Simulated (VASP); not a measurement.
# GeBr2 (Fm-3m) in VASP: further runs, part 2 of 2

VASP 6.6.1.

## 3. Relaxation of cell and atoms, PBEsol

This run uses another cell than the first one, of 28.22 Å³/atom.

The input, INCAR:

```
PREC = Accurate
ENCUT = 500
EDIFF = 1E-7
ISMEAR = 1
SIGMA = 0.02
LREAL = F
LASPH = T
NELM = 120
ALGO = Normal
ISIF = 3
LWAVE = F
LCHARG = F
GGA = PS
IBRION = 2
NSW = 60
EDIFFG = -0.02
GGA_COMPAT = F
NELMIN = 4
```

The input, KPOINTS:

```
Automatic mesh
0
Gamma
  4 4 4
```

The input, POSCAR:

```
GeBr2
1.0
    0.0000000000      3.4850000000      3.4850000000
    3.4850000000      0.0000000000      3.4850000000
    3.4850000000      3.4850000000      0.0000000000
Ge Br
1 2
Direct
    0.0000000000      0.0000000000      0.0000000000
    0.2500000000      0.2500000000      0.2500000000
    0.7500000000      0.7500000000      0.7500000000
```

Potentials or basis: VASP PAW PBE potentials, release 64 (Ge_d, Br).

Launch:

```bash
> cat potpaw_PBE.64/Ge_d/POTCAR potpaw_PBE.64/Br/POTCAR > POTCAR
> mpirun -np 1 vasp_std > vasp.out
```

OUTCAR:

```text
PREC = Accurate
   ENCUT = 500
   EDIFF = 1E-7
   ISMEAR = 1
   LREAL = F
   LASPH = T
   NELM = 120
   ISIF = 3
   GGA = PS
   IBRION = 2
   NSW = 60
   EDIFFG = -0.02
   NELMIN = 4

 ion  position               nearest neighbor table
   1  0.000  0.000  0.000-
   2  0.250  0.250  0.250-
   3  0.750  0.750  0.750-

  LATTYP: Found a face centered cubic cell.
 ALAT       =     6.9700000000

  Lattice vectors:

 A1 = (   0.0000000000,   3.4850000000,   3.4850000000)
 A2 = (   3.4850000000,   0.0000000000,   3.4850000000)
 A3 = (   3.4850000000,   3.4850000000,   0.0000000000)

Analysis of symmetry for initial positions (statically):
=====================================================================
 Subroutine PRICEL returns:
 Original cell was already a primitive cell.

 Routine SETGRP: Setting up the symmetry group for a
 face centered cubic supercell.

 Subroutine GETGRP returns: Found 48 space group operations
 (whereof 48 operations were pure point group operations)
 out of a pool of 48 trial point group operations.

The static configuration has the point symmetry O_h .

Analysis of symmetry for dynamics (positions and initial velocities):
=====================================================================
 Subroutine PRICEL returns:
 Original cell was already a primitive cell.

 Routine SETGRP: Setting up the symmetry group for a
 face centered cubic supercell.

 Subroutine GETGRP returns: Found 48 space group operations
 (whereof 48 operations were pure point group operations)
 out of a pool of 48 trial point group operations.

The dynamic configuration has the point symmetry O_h .

 Subroutine INISYM returns: Found 48 space group operations
 (whereof 48 operations are pure point group operations),
 and found     1 'primitive' translations

----------------------------------------------------------------------------------------

                                     Primitive cell

  volume of cell :      84.6522

  direct lattice vectors                    reciprocal lattice vectors
     0.000000000  3.485000000  3.485000000    -0.143472023  0.143472023  0.143472023
     3.485000000  0.000000000  3.485000000     0.143472023 -0.143472023  0.143472023
     3.485000000  3.485000000  0.000000000     0.143472023  0.143472023 -0.143472023

  length of vectors
     4.928534265  4.928534265  4.928534265     0.248500833  0.248500833  0.248500833

  position of ions in fractional coordinates (direct lattice)
     0.000000000  0.000000000  0.000000000
     0.250000000  0.250000000  0.250000000
     0.750000000  0.750000000  0.750000000

  ion indices of the primitive-cell ions
   primitive index   ion index
                 1           1
                 2           2
                 3           3

[... 85 lines left out ...]
 conjugate gradient relaxation of ions
 non-spin polarized calculation
 Methfessel and Paxton  Order N= 1 SIGMA  =   0.02
  energy-cutoff  :      500.00
  volume of cell :       84.65
 maximum number of plane-waves:      2180
   NGX = 17   NGY = 17   NGZ = 17

--------------------------------------- Ionic step        1  -------------------------------------------

 number of electron      27.9999981 magnetization

 Free energy of the ion-electron system (eV)
  ---------------------------------------------------
  ext. energy  EPLUGINS =         0.00000000
  ---------------------------------------------------
  free energy    TOTEN  =        -9.74979994 eV

  energy without entropy =       -9.74985430  energy(sigma->0) =       -9.74981806

------------------------ aborting loop because EDIFF is reached ----------------------------------------

  FORCE on cell =-STRESS in cart. coord.  units (eV):
  Direction    XX          YY          ZZ          XY          YZ          ZX
  --------------------------------------------------------------------------------------
  -------------------------------------------------------------------------------------
  Total       -1.0081808     -1.0081808     -1.0081808      0.0000000      0.0000000     -0.0000000
  in kB      -19.0814187    -19.0814187    -19.0814187      0.0000000      0.0000000     -0.0000000
  external PRESSURE =     -19.0814187 kB  Pullay stress =       0.0000000 kB

 VOLUME and BASIS-vectors are now :
 -----------------------------------------------------------------------------
  energy-cutoff  :      500.00
  volume of cell :       84.65
      direct lattice vectors                 reciprocal lattice vectors
     0.000000000  3.485000000  3.485000000    -0.143472023  0.143472023  0.143472023
     3.485000000  0.000000000  3.485000000     0.143472023 -0.143472023  0.143472023
     3.485000000  3.485000000  0.000000000     0.143472023  0.143472023 -0.143472023

 POSITION                                       TOTAL-FORCE (eV/Angst)
 -----------------------------------------------------------------------------------
      0.00000      0.00000      0.00000         0.000000     -0.000000      0.000000
      1.74250      1.74250      1.74250         0.000000      0.000000     -0.000000
      5.22750      5.22750      5.22750        -0.000000     -0.000000      0.000000
 -----------------------------------------------------------------------------------
    total drift:                               -0.000000      0.000000      0.000000

  FREE ENERGIE OF THE ION-ELECTRON SYSTEM (eV)
  ---------------------------------------------------
  free  energy   TOTEN  =        -9.7497999412 eV

  energy  without entropy=       -9.7498542966  energy(sigma->0) =       -9.74981806

--------------------------------------- Ionic step        2  -------------------------------------------

 number of electron      27.9999997 magnetization

 Free energy of the ion-electron system (eV)
  ---------------------------------------------------
  ext. energy  EPLUGINS =         0.00000000
  ---------------------------------------------------
  free energy    TOTEN  =        -9.77466036 eV

  energy without entropy =       -9.77471472  energy(sigma->0) =       -9.77467848

 E-fermi :   1.9526     XC(G=0):  -9.2086

 val. band max:        1.9357626256   @ k =   0.5000   0.5000   0.0000
 cond. band min:       3.6026440291   @ k =   0.2500   0.2500   0.0000
 fundamental gap:      1.6668814035
 Fermi energy:         1.9526002699

 k-point     1 :       0.0000    0.0000    0.0000
  band No.  band energies     occupation
      1     -22.4973      2.00000
      2     -22.4973      2.00000
      3     -22.4973      2.00000
      4     -22.4971      2.00000
      5     -22.4971      2.00000
      6     -12.9722      2.00000
[... 145 lines left out ...]
      5     -22.4964      2.00000
      6     -12.0145      2.00000
[... 10 lines left out ...]
     17       5.5912      0.00000
     18       9.3109      0.00000

------------------------ aborting loop because EDIFF is reached ----------------------------------------

  FORCE on cell =-STRESS in cart. coord.  units (eV):
  Direction    XX          YY          ZZ          XY          YZ          ZX
  --------------------------------------------------------------------------------------
  -------------------------------------------------------------------------------------
  Total        0.0120180      0.0120180      0.0120180      0.0000000     -0.0000000     -0.0000000
  in kB        0.2388908      0.2388908      0.2388908      0.0000000     -0.0000000     -0.0000000
  external PRESSURE =       0.2388908 kB  Pullay stress =       0.0000000 kB

 VOLUME and BASIS-vectors are now :
 -----------------------------------------------------------------------------
  energy-cutoff  :      500.00
  volume of cell :       80.60
      direct lattice vectors                 reciprocal lattice vectors
     0.000000000  3.428499650  3.428499650    -0.145836386  0.145836386  0.145836386
     3.428499650  0.000000000  3.428499650     0.145836386 -0.145836386  0.145836386
     3.428499650  3.428499650 -0.000000000     0.145836386  0.145836386 -0.145836386

 POSITION                                       TOTAL-FORCE (eV/Angst)
 -----------------------------------------------------------------------------------
      3.42850      6.85700      3.42850         0.000000      0.000000      0.000000
      1.71425      1.71425      1.71425         0.000000      0.000000     -0.000000
      5.14275      5.14275      5.14275        -0.000000     -0.000000      0.000000
 -----------------------------------------------------------------------------------
    total drift:                                0.000000      0.000000      0.000000

  FREE ENERGIE OF THE ION-ELECTRON SYSTEM (eV)
  ---------------------------------------------------
  free  energy   TOTEN  =        -9.7746603609 eV

  energy  without entropy=       -9.7747147162  energy(sigma->0) =       -9.77467848

 reached required accuracy - stopping structural energy minimisation
```

OSZICAR:

```text
N       E                     dE             d eps       ncg     rms          rms(c)
DAV:   1     0.217094999735E+03    0.21709E+03   -0.13527E+04   314   0.237E+03
DAV:   2     0.180744090563E+02   -0.19902E+03   -0.19338E+03   354   0.546E+02
DAV:   3    -0.921339474883E+01   -0.27288E+02   -0.26298E+02   354   0.134E+02
[... 19 lines left out ...]
DAV:   6    -0.977465477114E+01   -0.25559E-04   -0.17207E-04   308   0.185E-01    0.199E-02
DAV:   7    -0.977465807249E+01   -0.33013E-05   -0.14106E-05   306   0.512E-02    0.455E-03
DAV:   8    -0.977465990304E+01   -0.18305E-05   -0.12747E-06   302   0.764E-03    0.422E-03
DAV:   9    -0.977466040104E+01   -0.49800E-06   -0.98292E-07   302   0.120E-02    0.817E-04
DAV:  10    -0.977466036085E+01    0.40193E-07   -0.21455E-08   184   0.231E-03
   2 F= -.97746604E+01 E0= -.97746785E+01  d E =-.248604E-01
```

CONTCAR:

```text
GeBr2
   1.00000000000000
     0.0000000000000000    3.4284996495212154    3.4284996495212154
     3.4284996495212154    0.0000000000000000    3.4284996495212154
     3.4284996495212154    3.4284996495212154   -0.0000000000000000
  Ge              Br
     1     2
Direct
     1.0000000000000000    0.0000000000000000    1.0000000000000000
     0.2500000000000000    0.2500000000000000    0.2500000000000000
     0.7500000000000000    0.7500000000000000    0.7500000000000000

  0.00000000E+00  0.00000000E+00  0.00000000E+00
  0.00000000E+00  0.00000000E+00  0.00000000E+00
  0.00000000E+00  0.00000000E+00  0.00000000E+00
```

Run time: 17 s. Hardware: 1 thread of Intel Xeon 6975P-C (Granite Rapids), shared host; peak memory 0.2 GiB.

What came out:

```
Free energy                           : -9.7747 eV
Relaxed volume                        : 26.87 Å³/atom
Relaxed cell                          : a = 4.849 Å, b = 4.849 Å, c = 4.849 Å, α = 60.00°, β = 60.00°, γ = 60.00°
Space group after relaxing (to 0.1 Å) : Fm-3m (No. 225)
Energy gained by relaxing             : 8.3 meV/atom
Ionic steps                           : 2
Pressure after relaxing               : 0.0 GPa
Band gap on the k mesh                : 1.67 eV (least direct gap 2.02 eV)
```

Step by step:
```csv
step,energy change (eV),largest force (eV/Å),pressure (GPa),volume (Å³)
1,0.0000,0.0000,-1.91,84.65
2,-0.0249,0.0000,0.02,80.60
```

Final structure:
```xyz
3
Lattice="0.0000 3.4285 3.4285 3.4285 0.0000 3.4285 3.4285 3.4285 0.0000" Properties=species:S:1:pos:R:3 pbc="T T T"
Ge    3.4285    6.8570    3.4285
Br    1.7142    1.7142    1.7142
Br    5.1427    5.1427    5.1427
```

Caveat: the PAW data sets were made with another functional, which shifts forces and pressure a little.
